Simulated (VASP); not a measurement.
Computed with PBE GGA, VASP's PBE PAW potentials (set 64) (plane waves; VASP).

The input files of a VASP run:

### POSCAR
```
BN
1
    2.5016400000     0.0000000000     0.0000000000
   -1.2508200000     2.1664840000     0.0000000000
    0.0000000000     0.0000000000     7.3693200000
B N
2 2
Direct
  0.6666670000   0.3333330000   0.7500000000
  0.3333330000   0.6666670000   0.2500000000
  0.0000000000   0.0000000000   0.7500000000
  0.0000000000   0.0000000000   0.2500000000
```

INCAR:
```
SYSTEM = BN
PREC = Normal
ENCUT = 500
EDIFF = 1E-8
NELM = 100
ALGO = Normal
LREAL = .FALSE.
LASPH = .TRUE.
ISMEAR = 0
SIGMA = 0.01
GGA = PE
LWAVE = .TRUE.
LCHARG = .FALSE.
```

**KPOINTS**
```
Regular mesh
0
gamma
6 6 2
```

POTCAR, in this order: B_GW N_GW_new (PBE.64 set). Program: vasp_std.

Output of the run:

OSZICAR:
```
       N       E                     dE             d eps       ncg     rms          rms(c)
DAV:   1     0.103793872691E+03    0.10379E+03   -0.80327E+03   336   0.123E+03
DAV:   2    -0.309419314136E+02   -0.13474E+03   -0.11726E+03   516   0.471E+02
DAV:   3    -0.386995477175E+02   -0.77576E+01   -0.76452E+01   476   0.100E+02
DAV:   4    -0.388900516967E+02   -0.19050E+00   -0.19017E+00   480   0.184E+01
DAV:   5    -0.388956869538E+02   -0.56353E-02   -0.56333E-02   492   0.261E+00    0.103E+01
DAV:   6    -0.356261911283E+02    0.32695E+01   -0.79866E+00   548   0.371E+01    0.385E+00
DAV:   7    -0.352935019409E+02    0.33269E+00   -0.45718E-01   480   0.674E+00    0.217E+00
DAV:   8    -0.351949295072E+02    0.98572E-01   -0.31722E-01   456   0.595E+00    0.300E-01
DAV:   9    -0.351967610932E+02   -0.18316E-02   -0.15140E-02   432   0.155E+00    0.162E-01
DAV:  10    -0.351970852911E+02   -0.32420E-03   -0.11317E-03   480   0.586E-01    0.479E-02
DAV:  11    -0.351970946227E+02   -0.93317E-05   -0.33131E-04   532   0.234E-01    0.177E-02
DAV:  12    -0.351970934530E+02    0.11697E-05   -0.24095E-05   440   0.660E-02    0.595E-03
DAV:  13    -0.351970936018E+02   -0.14881E-06   -0.22215E-06   552   0.216E-02    0.250E-03
DAV:  14    -0.351970936179E+02   -0.16058E-07   -0.41117E-07   504   0.788E-03    0.107E-03
DAV:  15    -0.351970936173E+02    0.61118E-09   -0.84838E-08   496   0.344E-03
   1 F= -.35197094E+02 E0= -.35197094E+02  d E =-.211429E-47
```

**OUTCAR**
```
------------------------ aborting loop because EDIFF is reached ----------------------------------------
  FORCE on cell =-STRESS in cart. coord.  units (eV):
  Direction    XX          YY          ZZ          XY          YZ          ZX
  --------------------------------------------------------------------------------------
  Total        0.8273858      0.8273860      0.3380000      0.0000000      0.0000000      0.0000000
  in kB       33.1902825     33.1902889     13.5587481      0.0000000      0.0000000      0.0000000
  external PRESSURE =      26.6464398 kB  Pullay stress =       0.0000000 kB
  volume of cell :       39.94
      direct lattice vectors                 reciprocal lattice vectors
     2.501640000  0.000000000  0.000000000     0.399737772  0.230788688  0.000000000
    -1.250820000  2.166484000  0.000000000     0.000000000  0.461577376  0.000000000
     0.000000000  0.000000000  7.369320000     0.000000000  0.000000000  0.135697731
  FREE ENERGIE OF THE ION-ELECTRON SYSTEM (eV)
  ---------------------------------------------------
  free  energy   TOTEN  =       -35.1970936173 eV

  energy  without entropy=      -35.1970936173  energy(sigma->0) =      -35.19709362
```
(Selected blocks of OUTCAR.)

File OUTCAR:
```
 val. band max:        2.5482663442   @ k =   0.3333   0.3333   0.0000

 cond. band min:       6.3868079515   @ k =   0.5000   0.0000   0.0000


 Fermi energy:         2.6487722202

 k-point     1 :       0.0000    0.0000    0.0000
  band No.  band energies     occupation
      1     -15.4788      2.00000
      2     -15.3523      2.00000
      3      -3.5739      2.00000
      4      -2.3356      2.00000
      5       0.9320      2.00000
      6       0.9322      2.00000
      7       0.9425      2.00000
      8       0.9427      2.00000
      9       7.0053      0.00000
     10      11.3271      0.00000
     11      13.8692      0.00000
     12      13.9151      0.00000

 k-point     2 :       0.1667    0.0000    0.0000
  band No.  band energies     occupation
      1     -14.9460      2.00000
      2     -14.8281      2.00000
      3      -2.8395      2.00000
      4      -1.6548      2.00000
      5      -1.0616      2.00000
      6      -1.0121      2.00000
      7       0.0385      2.00000
      8       0.0546      2.00000
      9       7.9090      0.00000
     10      11.2045      0.00000
     11      13.3517      0.00000
     12      13.6630      0.00000

 k-point     3 :       0.3333   -0.0000    0.0000
  band No.  band energies     occupation
      1     -13.5125      2.00000
      2     -13.4196      2.00000
      3      -4.6540      2.00000
      4      -4.5681      2.00000
      5      -1.3231      2.00000
      6      -1.3017      2.00000
      7      -0.7997      2.00000
      8       0.1822      2.00000
      9       8.8981      0.00000
     10      10.1159      0.00000
     11      10.1882      0.00000
     12      12.6469      0.00000

 k-point     4 :       0.5000    0.0000    0.0000
  band No.  band energies     occupation
      1     -12.3501      2.00000
      2     -12.2851      2.00000
      3      -6.6901      2.00000
      4      -6.5747      2.00000
      5      -1.8777      2.00000
      6      -1.8550      2.00000
...
```

The structure comes from a computed database's BN entry (P6_3/mmc), a layered stacking with N directly over N and B over the hexagon centres, not the B-over-N stacking of ordinary hexagonal BN, which has the same space group; how it stands against other phases isn't given here. The cell was not relaxed at this level. The k-mesh is coarse (spacing up to 0.48 per Å, 2π included), so the numbers may not be converged in it.
